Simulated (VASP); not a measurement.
# FeF3 (Pmm2) in VASP: single point with PBEsol

Aim: the single point of FeF3 with PBEsol.

Everything below comes from runs of VASP 6.6.1. Logs are shortened: lines on timing, memory, paths and dates and some standing lists are left out, and cuts for length are marked.

### 1 The cell of the first run

It takes space group Pmm2 (No. 25, orthorhombic). Conventional cell: a = 3.859 Å, b = 3.859 Å, c = 3.859 Å, α = 90.00°, β = 90.00°, γ = 90.00°. Fe (site symmetry mm2) has 6 F at 1.93 Å within 2.6 Å. F (site symmetry mm2) has 2 Fe at 1.93 Å within 2.6 Å. F (site symmetry mm2) has 2 Fe at 1.93 Å within 2.6 Å. F (site symmetry mm2) has 2 Fe at 1.93 Å within 2.6 Å.

### 2 Single point, PBEsol, collinear spin, ferromagnetic start (atom 3 (F) moved 0.02 Å along x)

Contents of INCAR:

```
ALGO = Normal
EDIFF = 1E-6
ENCUT = 520
GGA = PS
ISIF = 2
ISMEAR = 0
ISPIN = 2
LASPH = T
LCHARG = F
LMAXMIX = 4
LORBIT = 11
LREAL = F
LUSENCCL = F
LWAVE = F
MAGMOM = 4.24 0 0 0
NBANDS = 26
NELM = 150
PREC = Accurate
SIGMA = 0.05
```

Contents of KPOINTS:

```
k-points
0
Gamma
  8 8 8
```

Contents of POSCAR:

```
FeF3
1.0
    3.8594663562      0.0000000000      0.0000000000
    0.0000000000      3.8594663562      0.0000000000
    0.0000000000      0.0000000000      3.8594663562
Fe F
1 3
Direct
    0.0000000000      0.0000000000      0.0000000000
    0.5000000000      0.0000000000      0.0000000000
    0.0051820636      0.0000000000      0.5000000000
    0.0000000000      0.5000000000      0.0000000000
```

Potentials or basis: VASP PAW PBE potentials, release 64 (Fe, F).

Command:

```sh
cat potpaw_PBE.64/Fe/POTCAR potpaw_PBE.64/F/POTCAR > POTCAR
mpirun -np 1 vasp_std > vasp.out
```

OUTCAR:

```text
EDIFF = 1E-6
   ENCUT = 520
   GGA = PS
   ISIF = 2
   ISMEAR = 0
   ISPIN = 2
   LASPH = T
   LORBIT = 11
   LREAL = F
   NELM = 150
   PREC = Accurate

 ion  position               nearest neighbor table
   1  0.000  0.000  0.000-   2 1.93   4 1.93   4 1.93   2 1.93   3 1.93   3 1.93
   2  0.500  0.000  0.000-   1 1.93   1 1.93
   3  0.005  0.000  0.500-   1 1.93   1 1.93
   4  0.000  0.500  0.000-   1 1.93   1 1.93

  LATTYP: Found a simple cubic cell.
 ALAT       =     3.8594663562

  Lattice vectors:

 A1 = (   3.8594663562,   0.0000000000,   0.0000000000)
 A2 = (   0.0000000000,   3.8594663562,   0.0000000000)
 A3 = (   0.0000000000,   0.0000000000,   3.8594663562)

Analysis of symmetry for initial positions (statically):
=====================================================================
 Subroutine PRICEL returns:
 Original cell was already a primitive cell.

 Routine SETGRP: Setting up the symmetry group for a
 simple cubic supercell.

 Subroutine GETGRP returns: Found  4 space group operations
 (whereof  4 operations were pure point group operations)
 out of a pool of 48 trial point group operations.

The static configuration has the point symmetry C_2v.

Analysis of symmetry for dynamics (positions and initial velocities):
=====================================================================
 Subroutine PRICEL returns:
 Original cell was already a primitive cell.

 Routine SETGRP: Setting up the symmetry group for a
 simple cubic supercell.

 Subroutine GETGRP returns: Found  4 space group operations
 (whereof  4 operations were pure point group operations)
 out of a pool of 48 trial point group operations.

The dynamic configuration has the point symmetry C_2v.

Analysis of structural, dynamic, and magnetic symmetry:
=====================================================================
 Subroutine PRICEL returns:
 Original cell was already a primitive cell.

 Routine SETGRP: Setting up the symmetry group for a
 simple cubic supercell.

 Subroutine GETGRP returns: Found  4 space group operations
 (whereof  4 operations were pure point group operations)
 out of a pool of 48 trial point group operations.

The overall configuration has the point symmetry C_2v.

 Subroutine INISYM returns: Found  4 space group operations
 (whereof  4 operations are pure point group operations),
 and found     1 'primitive' translations

----------------------------------------------------------------------------------------

                                     Primitive cell

  volume of cell :      57.4886

  direct lattice vectors                    reciprocal lattice vectors
     3.859466356  0.000000000  0.000000000     0.259103178  0.000000000  0.000000000
     0.000000000  3.859466356  0.000000000     0.000000000  0.259103178  0.000000000
     0.000000000  0.000000000  3.859466356     0.000000000  0.000000000  0.259103178

  length of vectors
     3.859466356  3.859466356  3.859466356     0.259103178  0.259103178  0.259103178

  position of ions in fractional coordinates (direct lattice)
     0.000000000  0.000000000  0.000000000
     0.500000000  0.000000000  0.000000000
     0.005182064  0.000000000  0.500000000
     0.000000000  0.500000000  0.000000000

  ion indices of the primitive-cell ions
   primitive index   ion index
                 1           1
                 2           2
                 3           3
                 4           4

----------------------------------------------------------------------------------------

 KPOINTS: k-points

Automatic generation of k-mesh.
 Grid dimensions read from file:
 generate k-points for:    8    8    8

 Generating k-lattice:

  Cartesian coordinates                     Fractional coordinates (reciprocal lattice)
     0.032387897  0.000000000  0.000000000     0.125000000  0.000000000  0.000000000
     0.000000000  0.032387897  0.000000000     0.000000000  0.125000000  0.000000000
     0.000000000  0.000000000  0.032387897     0.000000000  0.000000000  0.125000000

  Length of vectors
     0.032387897  0.032387897  0.032387897

  Shift w.r.t. Gamma in fractional coordinates (k-lattice)
     0.000000000  0.000000000  0.000000000

 Subroutine IBZKPT returns following result:
 ===========================================

 Found    125 irreducible k-points:

 Following reciprocal coordinates:
            Coordinates               Weight
  0.000000  0.000000  0.000000      1.000000
  0.125000  0.000000  0.000000      2.000000
  0.000000  0.125000  0.000000      2.000000
  0.000000  0.000000  0.125000      2.000000
  0.250000  0.000000  0.000000      2.000000
  0.000000  0.250000  0.000000      2.000000
[... 16 lines left out ...]
  0.375000  0.125000  0.000000      4.000000
  0.000000  0.375000  0.125000      4.000000
 [... further k-points ...]
   k-points           NKPTS =    125   k-points in BZ     NKDIM =    125   number of bands    NBANDS=     26
   number of dos      NEDOS =    301   number of ions     NIONS =      4
   total plane-waves  NPLWV =  27000
   dimension x,y,z NGX =    30 NGY =   30 NGZ =   30
   dimension x,y,z NGXF=    60 NGYF=   60 NGZF=   60
   ions per type =               1   3
   NGX,Y,Z   is equivalent  to a cutoff of  12.92, 12.92, 12.92 a.u.
   NGXF,Y,Z  is equivalent  to a cutoff of  25.84, 25.84, 25.84 a.u.
 SYSTEM =  unknown system
   PREC   = accura    normal or accurate (medium, high low for compatibility)
   ISTART =      0    job   : 0-new  1-cont  2-samecut
   ICHARG =      2    charge: 1-file 2-atom 10-const
   ISPIN  =      2    spin polarized calculation?
   LNONCOLLINEAR =      F non collinear calculations
   LSORBIT =      F    spin-orbit coupling
   LASPH  =      T    aspherical Exc in radial PAW
   ENCUT  =  520.0 eV  38.22 Ry    6.18 a.u.   7.18  7.18  7.18*2*pi/ulx,y,z
   NELM   =    150;   NELMIN=  2; NELMDL= -5     # of ELM steps
   EDIFF  = 0.1E-05   stopping-criterion for ELM
   LREAL  =      F    real-space projection
   EDIFFG = 0.1E-04   stopping-criterion for IOM
   NSW    =      0    number of steps for IOM
   IBRION =     -1    ionic relax: 0-MD 1-quasi-New 2-CG
   NFREE  =      0    steps in history (QN), initial steepest desc. (CG)
   ISIF   =      2    stress and relaxation
   ISYM   =      2    0-nonsym 1-usesym 2-fastsym
   POTIM  = 0.5000    time-step for ionic-motion
   TEBEG  =    0.0;   TEEND  =   0.0 temperature during run
   PSTRESS=    0.0 pullay stress
   NELECT =      29.0000    total number of electrons
   NUPDOWN=      -1.0000    fix difference up-down
   EMIN   =  10.00;   EMAX   =-10.00  energy-range for DOS
   EFERMI =   0.00;   METHOD = LEGACY
   ISMEAR =     0;   SIGMA  =   0.05  broadening in eV -4-tet -1-fermi 0-gaus
   EFERMI_NEDOS =   21; number of points for ismear=-14 and -15
   IALGO  =     38    algorithm
   IMIX   =      4    mixing-type and parameters
     AMIX     =   0.40;   BMIX     =  1.00
     AMIX_MAG =   1.60;   BMIX_MAG =  1.00
  volume/ion in A,a.u.               =      14.37        96.99
  Fermi-wavevector in a.u.,A,eV,Ry     =   1.303208  2.462705 23.107452  1.698350
  Thomas-Fermi vector in A             =   2.434225
   LORBIT       =     11    0 simple, 1 ext, 2 COOP (PROOUT), +10 PAW based schemes
   GGA     = PS    functional components
   LHFCALC =     F    Hartree Fock is set to
   AEXX    =    0.0000 exact exchange contribution
   IVDW    =     0    specifies the selected vdW correction
   LEPSILON=     F    determine dielectric tensor
   LRPA    =     F    only Hartree local field effects (RPA)
 spin polarized calculation
 Gauss-broadening in eV      SIGMA  =   0.05
  energy-cutoff  :      520.00
  volume of cell :       57.49
 maximum number of plane-waves:      1568
 NGX is ok and might be reduce to    30
   NGX = 15   NGY = 15   NGZ = 15

 number of electron      29.0000021 magnetization       4.7278054

 Free energy of the ion-electron system (eV)
  ---------------------------------------------------
  ext. energy  EPLUGINS =         0.00000000
  ---------------------------------------------------
  free energy    TOTEN  =       -22.97846049 eV

  energy without entropy =      -22.97416237  energy(sigma->0) =      -22.97631143

 E-fermi :  -1.0524     XC(G=0):  -8.7278

 val. band max:       -1.0531104582   @ k =   0.1250   0.0000   0.0000
 cond. band min:      -1.0509695431   @ k =   0.1250   0.0000   0.2500
 fundamental gap:      0.0021409151
 Fermi energy:        -1.0523573576

 spin component 1

 k-point     1 :       0.0000    0.0000    0.0000
  band No.  band energies     occupation
      1     -24.3350      1.00000
      2     -23.5867      1.00000
      3     -23.5858      1.00000
      4      -6.9057      1.00000
      5      -6.9046      1.00000
      6      -6.9044      1.00000
[... 18 lines left out ...]
     25      16.8396      0.00000
     26      16.8406      0.00000

 k-point     2 :       0.1250    0.0000    0.0000
  band No.  band energies     occupation
      1     -24.3026      1.00000
      2     -23.5932      1.00000
      3     -23.5842      1.00000
      4      -7.2831      1.00000
      5      -6.8862      1.00000
      6      -6.8847      1.00000
[... 18 lines left out ...]
     25      16.4399      0.00000
     26      16.4402      0.00000

 k-point     3 :       0.0000    0.1250    0.0000
  band No.  band energies     occupation
      1     -24.3026      1.00000
      2     -23.5927      1.00000
      3     -23.5847      1.00000
      4      -7.2828      1.00000
      5      -6.8859      1.00000
      6      -6.8849      1.00000
[... 572 lines left out ...]
 k-point    23 :       0.3750    0.1250    0.0000
  band No.  band energies     occupation
      1     -24.0963      1.00000
      2     -23.6359      1.00000
      3     -23.5834      1.00000
      4      -8.5506      1.00000
      5      -7.1542      1.00000
      6      -6.7166      1.00000
[... 18 lines left out ...]
     25      15.3639      0.00000
     26      17.0255      0.00000

 k-point    24 :       0.0000    0.3750    0.1250
  band No.  band energies     occupation
      1     -24.0965      1.00000
      2     -23.6352      1.00000
      3     -23.5839      1.00000
      4      -8.5503      1.00000
      5      -7.1550      1.00000
      6      -6.7114      1.00000
[... 18 lines left out ...]
     25      15.3648      0.00000
     26      17.0265      0.00000

 [... further k-points ...]

 spin component 2

 k-point     1 :       0.0000    0.0000    0.0000
  band No.  band energies     occupation
      1     -23.9543      1.00000
      2     -23.1865      1.00000
      3     -23.1854      1.00000
      4      -6.4605      1.00000
      5      -6.4605      1.00000
      6      -6.4602      1.00000
[... 18 lines left out ...]
     25      17.4963      0.00000
     26      17.4967      0.00000

 k-point     2 :       0.1250    0.0000    0.0000
  band No.  band energies     occupation
      1     -23.9219      1.00000
      2     -23.1951      1.00000
      3     -23.1840      1.00000
      4      -6.6085      1.00000
      5      -6.4303      1.00000
      6      -6.4300      1.00000
[... 18 lines left out ...]
     25      17.0676      0.00000
     26      17.0677      0.00000

 k-point     3 :       0.0000    0.1250    0.0000
  band No.  band energies     occupation
      1     -23.9219      1.00000
      2     -23.1949      1.00000
      3     -23.1843      1.00000
      4      -6.6086      1.00000
      5      -6.4302      1.00000
      6      -6.4299      1.00000
[... 572 lines left out ...]
 k-point    23 :       0.3750    0.1250    0.0000
  band No.  band energies     occupation
      1     -23.7124      1.00000
      2     -23.2538      1.00000
      3     -23.1848      1.00000
      4      -7.3490      1.00000
      5      -6.4163      1.00000
      6      -6.2156      1.00000
[... 18 lines left out ...]
     25      15.6267      0.00000
     26      17.7615      0.00000

 k-point    24 :       0.0000    0.3750    0.1250
  band No.  band energies     occupation
      1     -23.7125      1.00000
      2     -23.2534      1.00000
      3     -23.1851      1.00000
      4      -7.3489      1.00000
      5      -6.4158      1.00000
      6      -6.2154      1.00000
[... 18 lines left out ...]
     25      15.6274      0.00000
     26      17.7625      0.00000

 [... further k-points ...]
[... 5 lines left out ...]
  --------------------------------------------------------------------------------------
  -------------------------------------------------------------------------------------
  Total       -0.2907149     -0.2926856     -0.2902006      0.0000000      0.0000000      0.0000000
  in kB       -8.1020732     -8.1569957     -8.0877380      0.0000000      0.0000000      0.0000000
  external PRESSURE =      -8.1156023 kB  Pullay stress =       0.0000000 kB

 VOLUME and BASIS-vectors are now :
 -----------------------------------------------------------------------------
  energy-cutoff  :      520.00
  volume of cell :       57.49
      direct lattice vectors                 reciprocal lattice vectors
     3.859466356  0.000000000  0.000000000     0.259103178  0.000000000  0.000000000
     0.000000000  3.859466356  0.000000000     0.000000000  0.259103178  0.000000000
     0.000000000  0.000000000  3.859466356     0.000000000  0.000000000  0.259103178

 POSITION                                       TOTAL-FORCE (eV/Angst)
 -----------------------------------------------------------------------------------
      0.00000      0.00000      0.00000         0.006463      0.000000      0.000000
      1.92973      0.00000      0.00000         0.049027      0.000000      0.000000
      0.02000      0.00000      1.92973        -0.046915      0.000000      0.000000
      0.00000      1.92973      0.00000        -0.008575      0.000000      0.000000
 -----------------------------------------------------------------------------------
    total drift:                               -0.000114      0.000000      0.000001

  FREE ENERGIE OF THE ION-ELECTRON SYSTEM (eV)
  ---------------------------------------------------
  free  energy   TOTEN  =       -22.9784604880 eV

  energy  without entropy=      -22.9741623664  energy(sigma->0) =      -22.97631143

 total charge

# of ion       s       p       d       tot
------------------------------------------
    1        0.336   0.516   5.805   6.657
    2        1.735   4.342   0.000   6.077
    3        1.735   4.342   0.000   6.077
    4        1.735   4.342   0.000   6.077
--------------------------------------------------
tot          5.541  13.541   5.805  24.887

 magnetization (x)

# of ion       s       p       d       tot
------------------------------------------
    1        0.022   0.031   3.997   4.051
    2        0.009   0.177   0.000   0.186
    3        0.009   0.177   0.000   0.186
    4        0.009   0.177   0.000   0.186
--------------------------------------------------
tot          0.050   0.561   3.997   4.609
```

It took 2.4 min on 1 × NVIDIA H100 80GB with 1 thread of AMD EPYC 7R13 (Zen 3), shared host; peak memory 1.4 GiB.

Results:

- Free energy: -22.9785 eV
- Pressure: -0.8 GPa
- Largest force: 0.049 eV/Å
- Net moment: 4.73 μB per cell
- Site moments: Fe +4.05; F +0.19 μB
- Valence electrons inside the program's atomic spheres: Fe 6.66; F 6.08

Forces in eV/Å, atoms in the order of the input:
```
Fe   0.006  0.000  0.000
F    0.049  0.000  0.000
F   -0.047  0.000  0.000
F   -0.009  0.000  0.000
```

Levels at points of the mesh, in eV from the Fermi level:
Spin up:
```csv
k point,band 15,band 16,band 17,band 18,band 19,band 20
"(0.00, 0.00, 0.00)",-3.27,-3.27,-3.27,4.95,10.52,14.54
"(0.50, 0.00, 0.00)",-2.39,-2.39,-1.43,8.06,8.48,13.52
"(0.00, 0.50, 0.00)",-2.39,-2.39,-1.43,8.06,8.48,13.52
"(0.00, 0.00, 0.50)",-2.39,-2.39,-1.43,8.06,8.48,13.51
"(0.50, 0.50, 0.00)",-2.38,-2.38,0.22,10.21,10.52,10.53
"(0.00, 0.50, 0.50)",-2.39,-2.38,0.22,10.21,10.53,10.53
"(0.50, 0.00, 0.50)",-2.38,-2.38,0.22,10.21,10.52,10.53
"(0.50, 0.50, 0.50)",-2.39,0.22,0.23,10.11,11.36,11.36
```
Spin down:
```tsv
k point	band 8	band 9	band 10	band 11	band 12	band 13	band 14	band 15	band 16	band 17
(0.00, 0.00, 0.00)	-2.93	-2.93	-2.91	-2.91	-2.91	-0.15	-0.15	-0.15	0.66	0.66
(0.50, 0.00, 0.00)	-3.79	-3.79	-3.08	-2.90	-2.90	-0.14	0.67	0.70	0.71	2.04
(0.00, 0.50, 0.00)	-3.79	-3.79	-3.08	-2.90	-2.90	-0.14	0.67	0.70	0.70	2.04
(0.00, 0.00, 0.50)	-3.79	-3.79	-3.08	-2.90	-2.90	-0.14	0.67	0.70	0.70	2.04
(0.50, 0.50, 0.00)	-3.76	-3.76	-3.44	-3.43	-2.27	0.71	0.71	1.09	1.25	3.40
(0.00, 0.50, 0.50)	-3.76	-3.76	-3.44	-3.43	-2.27	0.71	0.71	1.09	1.25	3.40
(0.50, 0.00, 0.50)	-3.76	-3.76	-3.44	-3.44	-2.27	0.71	0.71	1.09	1.25	3.40
(0.50, 0.50, 0.50)	-5.04	-5.04	-2.26	-2.26	-2.26	1.09	1.10	1.10	3.40	3.40
```

Caveat: the cell differs from its parent crystal (atom 3 (F) moved 0.02 Å along x); the PAW data sets were made with another functional, which shifts forces and pressure a little; a cell with one magnetic atom can't hold antiferromagnetic order, which such compounds often take; semilocal functionals often make such compounds metallic where correlation or magnetic order opens a gap, which also shifts bond lengths.
